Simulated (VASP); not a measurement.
Method: r2SCAN meta-GGA, VASP's PBE PAW potentials (set 64) (plane waves; VASP 6.6.1).

The input files of a VASP run:

**KPOINTS**
```
Automatic mesh
0
Gamma
8 8 6
0 0 0
```

**POSCAR**
```
Ga
1
    2.2094571659    -3.7936948579    -0.0000000000
    2.2094571659     3.7936948579     0.0000000000
    0.0000000000     0.0000000000     4.5448735427
Ga
4
Direct
  0.1556601744   0.8443398256   0.9155154573
  0.3443398256   0.6556601744   0.4155154573
  0.6556601744   0.3443398256   0.5844845427
  0.8443398256   0.1556601744   0.0844845427
```

### INCAR
```
SYSTEM  =  Ga
PREC  =  Accurate; ENCUT  =  480; LREAL  =  .FALSE.
LASPH  =  .TRUE.
EDIFF  =  1E-7; NELM  =  100; ALGO  =  Normal
LMAXMIX  =  4; LMIXTAU  =  .TRUE.
ISMEAR  =  1; SIGMA  =  0.1
METAGGA  =  R2SCAN
ISIF  =  2
LWAVE  =  .FALSE.; LCHARG  =  .FALSE.
```

POTCAR, in this order: Ga_d (PBE.64 set). Program: vasp_std.

The resulting files:

### OUTCAR
```
 ion  position               nearest neighbor table
   1  0.156  0.844  0.916-   4 2.48   3 2.67   3 2.67   2 2.69   2 2.69   4 2.74   4 2.74
   2  0.344  0.656  0.416-   3 2.48   4 2.67   4 2.67   1 2.69   1 2.69   3 2.74   3 2.74
   3  0.656  0.344  0.584-   2 2.48   1 2.67   1 2.67   4 2.69   4 2.69   2 2.74   2 2.74
   4  0.844  0.156  0.084-   1 2.48   2 2.67   2 2.67   3 2.69   3 2.69   1 2.74   1 2.74
  LATTYP: Found a base centered orthorhombic cell.
 ALAT       =     4.4189143318
 B/A-ratio  =     1.7170257548
 C/A-ratio  =     1.0285045605
 Subroutine PRICEL returns:
 Original cell was already a primitive cell.
 Subroutine GETGRP returns: Found  8 space group operations
The static configuration has the point symmetry C_2h.
 The point group associated with its full space group is D_2h.
The dynamic configuration has the point symmetry C_2h.
 Subroutine INISYM returns: Found  8 space group operations
 Subroutine IBZKPT returns following result:
 Found     84 irreducible k-points:

 Following reciprocal coordinates:
            Coordinates               Weight
  0.000000  0.000000  0.000000      1.000000
  0.125000  0.000000  0.000000      4.000000
  0.250000  0.000000  0.000000      4.000000
  0.375000  0.000000  0.000000      4.000000
  0.500000  0.000000  0.000000      2.000000
  0.125000  0.125000  0.000000      2.000000
  0.250000  0.125000  0.000000      4.000000
  0.375000  0.125000  0.000000      4.000000
  0.500000  0.125000  0.000000      4.000000
 -0.375000  0.125000  0.000000      4.000000
 -0.250000  0.125000  0.000000      4.000000
 -0.125000  0.125000  0.000000      2.000000
  0.250000  0.250000  0.000000      2.000000
  0.375000  0.250000  0.000000      4.000000
  0.500000  0.250000  0.000000      4.000000
 -0.375000  0.250000  0.000000      4.000000
 -0.250000  0.250000  0.000000      2.000000
  0.375000  0.375000  0.000000      2.000000
  0.500000  0.375000  0.000000      4.000000
...
```

File OSZICAR:
```
       N       E                     dE             d eps       ncg     rms          rms(c)
DAV:   1     0.318029088535E+03    0.31803E+03   -0.25796E+04  5270   0.314E+03
DAV:   2    -0.899926099367E+01   -0.32703E+03   -0.32180E+03  5392   0.567E+02
DAV:   3    -0.493524243447E+02   -0.40353E+02   -0.39895E+02  5908   0.154E+02
DAV:   4    -0.505386584953E+02   -0.11862E+01   -0.11691E+01  5823   0.304E+01
DAV:   5    -0.505645912014E+02   -0.25933E-01   -0.25929E-01  6321   0.456E+00    0.260E+00
DAV:   6    -0.463562373828E+02    0.42084E+01   -0.14239E+00  6244   0.171E+01    0.142E+00
DAV:   7    -0.446176934907E+02    0.17385E+01   -0.61621E-01  5740   0.691E+00    0.756E-01
DAV:   8    -0.457365543412E+02   -0.11189E+01   -0.47996E-01  5260   0.475E+00    0.305E-01
DAV:   9    -0.457432729270E+02   -0.67186E-02   -0.68997E-02  5483   0.176E+00    0.120E-01
DAV:  10    -0.457514886624E+02   -0.82157E-02   -0.20987E-02  5789   0.143E+00    0.720E-02
DAV:  11    -0.457489930316E+02    0.24956E-02   -0.14873E-02  5460   0.820E-01    0.756E-02
DAV:  12    -0.457540760659E+02   -0.50830E-02   -0.21032E-03  5488   0.339E-01    0.489E-02
DAV:  13    -0.457563581075E+02   -0.22820E-02   -0.11366E-03  5698   0.204E-01    0.228E-02
DAV:  14    -0.457568361447E+02   -0.47804E-03   -0.34089E-04  5656   0.175E-01    0.717E-03
DAV:  15    -0.457569035954E+02   -0.67451E-04   -0.51662E-05  5932   0.567E-02    0.450E-03
DAV:  16    -0.457569309415E+02   -0.27346E-04   -0.27623E-05  5730   0.377E-02    0.220E-03
DAV:  17    -0.457569323170E+02   -0.13755E-05   -0.20621E-06  5930   0.135E-02    0.145E-03
DAV:  18    -0.457569352583E+02   -0.29413E-05   -0.18446E-06  4417   0.108E-02    0.790E-04
DAV:  19    -0.457569355222E+02   -0.26389E-06   -0.81078E-07  4270   0.777E-03    0.181E-04
DAV:  20    -0.457569353920E+02    0.13016E-06   -0.38572E-08  3325   0.218E-03    0.503E-05
DAV:  21    -0.457569354341E+02   -0.42108E-07   -0.74089E-09  2737   0.926E-04
   1 F= -.45756935E+02 E0= -.45757088E+02  d E =0.458096E-03
```

**OUTCAR**
```
------------------------ aborting loop because EDIFF is reached ----------------------------------------
  FORCE on cell =-STRESS in cart. coord.  units (eV):
  Direction    XX          YY          ZZ          XY          YZ          ZX
  --------------------------------------------------------------------------------------
  Total        0.1372332      0.2630441      0.2154756      0.0000000     -0.0000000      0.0000000
  in kB        2.8858257      5.5314544      4.5311551      0.0000000     -0.0000000      0.0000000
  external PRESSURE =       4.3161451 kB  Pullay stress =       0.0000000 kB
  volume of cell :       76.19
      direct lattice vectors                 reciprocal lattice vectors
     2.209457166 -3.793694858  0.000000000     0.226299929 -0.131797632  0.000000000
     2.209457166  3.793694858  0.000000000     0.226299929  0.131797632  0.000000000
     0.000000000  0.000000000  4.544873543     0.000000000  0.000000000  0.220028124
 POSITION                                       TOTAL-FORCE (eV/Angst)
 -----------------------------------------------------------------------------------
      2.20946      2.61264      4.16090         0.000000      0.013117     -0.007373
      2.20946      1.18105      1.88847         0.000000     -0.013117     -0.007373
      2.20946     -1.18105      2.65641         0.000000      0.013117      0.007373
      2.20946     -2.61264      0.38397         0.000000     -0.013117      0.007373
 -----------------------------------------------------------------------------------
    total drift:                                0.000000     -0.000000      0.000000
  FREE ENERGIE OF THE ION-ELECTRON SYSTEM (eV)
  ---------------------------------------------------
  free  energy   TOTEN  =       -45.7569354341 eV

  energy  without entropy=      -45.7573935296  energy(sigma->0) =      -45.75708813
```
(Selected blocks of OUTCAR.)

The compound is Ga in the alpha structure. Its geometry was relaxed beforehand with another functional, not with r2SCAN, so some stress and small forces remain here.
